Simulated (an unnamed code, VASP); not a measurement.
# Cross-check of BP between VASP and the unnamed code, part 3 of 3

Aim: how closely do two programs agree when they are given the same cell, functional and k mesh? The cell is taken from a series of runs on this material, whose earlier steps may have relaxed, scaled, displaced or heated it; both programs get it as it stands.

VASP 6.6.1 and the unnamed code.

So far: Set-up; the unnamed code: zone-centre phonons, LDA, pair 1; VASP: zone-centre phonons, LDA, pair 1; Side by side; the unnamed code: zone-centre phonons, LDA, pair 2.

**6. VASP: zone-centre phonons, LDA, pair 2**

Level of this step: LDA; plane waves and PAW (B, P) (VASP).

The same cell, functional (in two slightly different forms) and mesh now go to VASP, with its own data sets.

The input, INCAR:

```
SYSTEM = BP
PREC = Accurate
ENCUT = 500
EDIFF = 1E-08
NELM = 120
ISMEAR = 0
SIGMA = 0.01
LREAL = .FALSE.
ALGO = Normal
GGA = PW92
NBANDS = 10
LORBIT = 11
LWAVE = .FALSE.
LCHARG = .FALSE.
ISIF = 2
IBRION = 8
LASPH = .TRUE.
GGA_COMPAT = .FALSE.
EFERMI = MIDGAP
NELMDL = -8
KPAR = 2
```

The input, POSCAR:

```
BP
1.0
    3.2744473195      0.0000000000      0.0000000000
   -1.6372236597      2.7531597690      0.0000000000
    0.0000000000      0.0000000000     23.8000000000
B P
1 1
Direct
    0.3321463753      0.6642927506      0.4201680672
    0.6678536247      0.3357072494      0.4201680672
```

The input, KPOINTS:

```
Automatic mesh
0
Gamma
12 12 1
0 0 0
```

The projector-augmented-wave data sets are B and P (LDA family, release 64).

Run with:

```
> mpirun -np 2 vasp_std
```

Numbers of over 12 decimals in the logs are rounded to 6 here.

Log:

```text
[banner, memory and clock lines left out]
running    2 mpi-ranks, on    1 nodes
[...]
[... a notice as in an earlier step ...]

 LDA part: xc-table for (Slater(with rela. corr.)+PW92), standard interpolation
 POSCAR, INCAR and KPOINTS ok, starting setup
[...]
entering main loop
       N       E                     dE             d eps       ncg     rms          rms(c)
DAV:   1     0.494941942014E+02    0.49494E+02   -0.24438E+03   860   0.502E+02
DAV:   2    -0.931330270324E+01   -0.58807E+02   -0.50284E+02  1242   0.922E+01
DAV:   3    -0.142062265268E+02   -0.48929E+01   -0.48895E+01  1272   0.379E+01
DAV:   4    -0.142543690673E+02   -0.48143E-01   -0.48138E-01  1420   0.424E+00
[...]
DAV:  25    -0.133211606330E+02   -0.34168E-07   -0.16139E-10  1258   0.640E-05    0.293E-05
DAV:  26    -0.133211606594E+02   -0.26356E-07   -0.18346E-10   922   0.463E-05    0.986E-06
DAV:  27    -0.133211606607E+02   -0.12839E-08    0.18270E-11  1128   0.119E-05
   1 F= -.13321161E+02 E0= -.13321161E+02  d E =0.000000E+00
[...]
RMM:  12    -0.449985644857E-01   -0.56217E-07   -0.52407E-09  1869   0.714E-05    0.104E-05
RMM:  13    -0.449985748907E-01   -0.10405E-07   -0.30549E-08  1864   0.547E-05    0.648E-06
RMM:  14    -0.449985824580E-01   -0.75673E-08   -0.28954E-08  1874   0.496E-05    0.627E-06
 first order change of Fermi-energy  -0.40971E-01
 force on displaced ion       2 direction 2 :  -0.000 -25.752   0.000
 Linear response progress:
  Degree of freedom:   6/  6
       N       E                     dE             d eps       ncg     rms          rms(c)
RMM:   1    -0.771488262105E-01   -0.77149E-01    0.45401E-02  1692   0.145E+00
RMM:   2    -0.777034225402E-01   -0.55460E-03   -0.23327E-03  1480   0.293E-01    0.705E-02
RMM:   3    -0.777409520879E-01   -0.37530E-04   -0.17284E-04  1535   0.711E-02    0.498E-02
RMM:   4    -0.777521505793E-01   -0.11198E-04   -0.31470E-05  1624   0.290E-02    0.142E-02
[...]
RMM:  12    -0.777509281854E-01   -0.11393E-06   -0.12539E-08  1861   0.177E-04    0.108E-05
RMM:  13    -0.777509406810E-01   -0.12496E-07   -0.51565E-09  1870   0.913E-05    0.455E-06
RMM:  14    -0.777509434775E-01   -0.27965E-08    0.72127E-09  1867   0.604E-05    0.243E-06
 first order change of Fermi-energy  -0.30287E-04
 force on displaced ion       2 direction 3 :  -0.000  -0.001  -3.230
 Linear response finished
```

Hardware: 2 MPI ranks of Intel Xeon Platinum 8375C at 2.90GHz (Ice Lake), shared host.

Parts of OUTCAR (step 6):

```text
  Total       -2.4411181     -0.7196727     -0.0081454     -0.0000000      0.0000000      0.0000000
  in kB      -18.2285865     -5.3740196     -0.0608241     -0.0000000      0.0000000      0.0000000
  external PRESSURE =      -7.8878101 kB  Pullay stress =       0.0000000 kB

 POSITION                                       TOTAL-FORCE (eV/Angst)
 -----------------------------------------------------------------------------------
      0.00000      1.82890     10.00000         0.000000      0.002923      0.000000
      1.63722      0.92426     10.00000        -0.000000     -0.002923      0.000000
 -----------------------------------------------------------------------------------
    total drift:                                0.000001     -0.000027      0.000003

[... 1 part as in an earlier step ...]

[... 1 further part left out ...]
```

**7. Comparison**

Compared:

```
             quantity  unnamed  VASP  difference
optical mode 1 (cm⁻¹)   329.5  331.0     -0.47 %
optical mode 2 (cm⁻¹)   916.2  912.8     +0.38 %
optical mode 3 (cm⁻¹)   937.9  934.6     +0.36 %
```

Modes are paired by rising frequency, not by their patterns, so a pair may set unlike modes beside each other; they are those without the splitting of longitudinal modes. Where the cell holds vacuum, a pressure given here is an average over it and none of the material.

**8. VASP: zone-centre phonons, LDA, pair 3**

Second derivatives magnify differences that forces hide, and they need a tight electronic threshold.

INCAR is that of step 6.

The input, POSCAR:

```
BP
1.0
    3.1790750675      0.0000000000      0.0000000000
   -1.5895375337      2.8357545621      0.0000000000
    0.0000000000      0.0000000000     23.8000000000
B P
1 1
Direct
    0.3344252723      0.6688505445      0.4201680672
    0.6655747278      0.3311494555      0.4201680672
```

KPOINTS is that of step 6.

Run with:

```
> mpirun -np 2 vasp_std
```

Log:

```text
[... set-up lines as in an earlier step ...]
 entering main loop
       N       E                     dE             d eps       ncg     rms          rms(c)
DAV:   1     0.493453804979E+02    0.49345E+02   -0.24961E+03   860   0.507E+02
DAV:   2    -0.938879297833E+01   -0.58734E+02   -0.51417E+02  1262   0.925E+01
DAV:   3    -0.142032615518E+02   -0.48145E+01   -0.48083E+01  1216   0.377E+01
DAV:   4    -0.142541982972E+02   -0.50937E-01   -0.50920E-01  1418   0.427E+00
[...]
DAV:  25    -0.133209803029E+02   -0.19359E-07   -0.14686E-10  1290   0.589E-05    0.326E-05
DAV:  26    -0.133209803278E+02   -0.24934E-07   -0.22050E-10   922   0.575E-05    0.180E-05
DAV:  27    -0.133209803281E+02   -0.31832E-09    0.19330E-11  1252   0.138E-05
   1 F= -.13320980E+02 E0= -.13320980E+02  d E =0.000000E+00
 Linear response reoptimize wavefunctions to high precision
DAV:   1    -0.133209803279E+02    0.19099E-09    0.22022E-11   934   0.114E-05
DAV:   2    -0.133209803280E+02   -0.32060E-10    0.26345E-11  1464   0.266E-06
 Linear response DOF=           6
 Linear response progress:
[...]
RMM:  12    -0.456763644730E-01   -0.31161E-07   -0.17552E-08  1877   0.676E-05    0.136E-05
RMM:  13    -0.456763848571E-01   -0.20384E-07   -0.95845E-09  1857   0.617E-05    0.642E-06
RMM:  14    -0.456763846071E-01    0.24997E-09   -0.55134E-09  1879   0.555E-05    0.317E-06
 first order change of Fermi-energy   0.41474E-01
 force on displaced ion       2 direction 2 :  -0.000 -24.638   0.000
 Linear response progress:
  Degree of freedom:   6/  6
       N       E                     dE             d eps       ncg     rms          rms(c)
RMM:   1    -0.771434837613E-01   -0.77143E-01    0.45463E-02  1693   0.145E+00
RMM:   2    -0.777041578894E-01   -0.56067E-03   -0.22940E-03  1478   0.291E-01    0.706E-02
RMM:   3    -0.777410055884E-01   -0.36848E-04   -0.17165E-04  1537   0.707E-02    0.497E-02
RMM:   4    -0.777525801614E-01   -0.11575E-04   -0.31581E-05  1626   0.291E-02    0.140E-02
[...]
RMM:  11    -0.777511507274E-01    0.18932E-06   -0.94713E-09  1868   0.176E-04    0.333E-05
RMM:  12    -0.777512785936E-01   -0.12787E-06   -0.12484E-08  1863   0.180E-04    0.107E-05
RMM:  13    -0.777512866601E-01   -0.80665E-08   -0.12402E-08  1877   0.929E-05    0.456E-06
 first order change of Fermi-energy  -0.83878E-05
 force on displaced ion       2 direction 3 :  -0.000  -0.002  -3.231
 Linear response finished
```

Hardware: 2 MPI ranks of Intel Xeon Platinum 8375C at 2.90GHz (Ice Lake), shared host.

Parts of OUTCAR (step 8):

```text
  Total       -0.7010559     -2.4590311     -0.0081535     -0.0000000      0.0000000      0.0000000
  in kB       -5.2350018    -18.3623483     -0.0608849     -0.0000000      0.0000000      0.0000000
  external PRESSURE =      -7.8860783 kB  Pullay stress =       0.0000000 kB

 POSITION                                       TOTAL-FORCE (eV/Angst)
 -----------------------------------------------------------------------------------
      0.00000      1.89670     10.00000        -0.000000     -0.002881      0.000000
      1.58954      0.93906     10.00000         0.000000      0.002881      0.000000
 -----------------------------------------------------------------------------------
    total drift:                               -0.000001     -0.000028      0.000002

[... 1 part as in an earlier step ...]

[... 1 further part left out ...]
```

**9. The unnamed code: zone-centre phonons, LDA, pair 3**

The same cell, functional (in two slightly different forms) and mesh now go to the unnamed code, which takes its cutoff from its data sets.

The cell is taken from a series of runs on this material, whose earlier steps may have relaxed, scaled, displaced or heated it; both programs get it as it stands.

The input, input.yaml:

```yaml
crystal:
  lattice:
    - [3.1790750675, 0.0, 0.0]
    - [-1.5895375337, 2.8357545621, 0.0]
    - [0.0, 0.0, 23.8]
  atoms:
    - { symbol: B, position: [0.3344252723, 0.6688505445, 0.4201680672] }
    - { symbol: P, position: [0.6655747277, 0.3311494555, 0.4201680672] }
  periodic: [true, true, false]
kpoints:
  mp_grid: { grid: [12, 12, 1] }
hamiltonian:
  xc: lda
  pseudopotentials: { kind: paw, paw: { folder: soft_1 }, xc_functional: pbe }
scf:
  occupations: { method: fixed }
output:
  eigenvalues: true
phonons:
  method: dfpt
```

Run with:

```
> dft run input.yaml --threads 4 --pin off --max-ram 16384MiB --backend cpu --events-out ev --progress --plain --runs-dir out
```

Log:

```text
[...]
Crystal: 2 atoms, lattice volume = 214.559 Å³
Basis set: ecut = 420 eV, 4239 PW (Γ), exchange–correlation on 48×48×320 points (8 copies of the dense FFT grid, shifted against one another)
Bands: 8, of which v1, the nominal top of the filled ones, is band 4 counted from 1 (3 counted from 0)
Symmetry: 4 space group operations
[...]
E sigma→0 (E₀):  -875.550717 eV
Fermi energy:    -5.344242 eV
[...]
--- Band table (eV; the first three rows and the last of 43) ---
[...]
° read free of the cell's end (the report's vacuum.weakly_bound_levels)
[...]
ASR residual: 2.275e-4 → 0.000e0 eV/Å²; symmetrization residual: 6.837e-7 eV/Å²
[...]
ASR residual per site (eV/Å²): 2.27e-4 1.62e-4
  Γ frequencies (cm⁻¹): 0.00 0.00 0.00 329.49 917.81 936.38
[...]
[key lines of the parts left out:]
SCF converged after 10 iterations
Free energy (F): -875.550717 eV
```

It took 10 s on 4 threads of Arm Neoverse V1, shared host; peak memory 0.55 GiB.

**10. Differences**

The two programs side by side:

```
             quantity  unnamed  VASP  difference
optical mode 1 (cm⁻¹)   329.5  331.0     -0.47 %
optical mode 2 (cm⁻¹)   917.8  914.2     +0.39 %
optical mode 3 (cm⁻¹)   936.4  933.1     +0.35 %
```

Modes are paired by rising frequency, not by their patterns, so a pair may set unlike modes beside each other; they are those without the splitting of longitudinal modes. Where the cell holds vacuum, a pressure given here is an average over it and none of the material.

**11. Outcome**

```json
{"r.m.s. difference of the optical zone-centre modes, each program's sorted by frequency (zone-centre phonons, LDA, pair 1)": "3.0 cm⁻¹", "difference in optical mode 1 (zone-centre phonons, LDA, pair 1)": "-0.5 %", "r.m.s. difference of the optical zone-centre modes, each program's sorted by frequency (zone-centre phonons, LDA, pair 2)": "2.9 cm⁻¹", "r.m.s. difference of the optical zone-centre modes, each program's sorted by frequency (zone-centre phonons, LDA, pair 3)": "2.9 cm⁻¹"}
```

In words: The r.m.s. difference of the optical zone-centre modes, each program's sorted by frequency is 3.0 cm⁻¹ (zone-centre phonons, LDA, pair 1). Among the rows given in per cent, the largest difference of the zone-centre phonons, LDA, pair 1 pair is in optical mode 1, -0.5 %. 5 further pairs of this series are not shown here. Such differences can come from data sets, numerical settings and the points named under the comparisons, not from the functional's error against experiment.

[Lines on the potential files, build, host, timing and source positions are cut from VASP's logs without a mark.]

[Logs are printed without paths, hosts, clocks, repeated set-up lines and the standing remarks that a program may print on its own settings, such as how far it seeks lower states.]

[Hosts, paths, dates, database ids (printed as entryN), source tags and the programs' standing remarks are cut or masked in the printed files.]

[VASP runs that did not converge can be left out without a line of their own.]
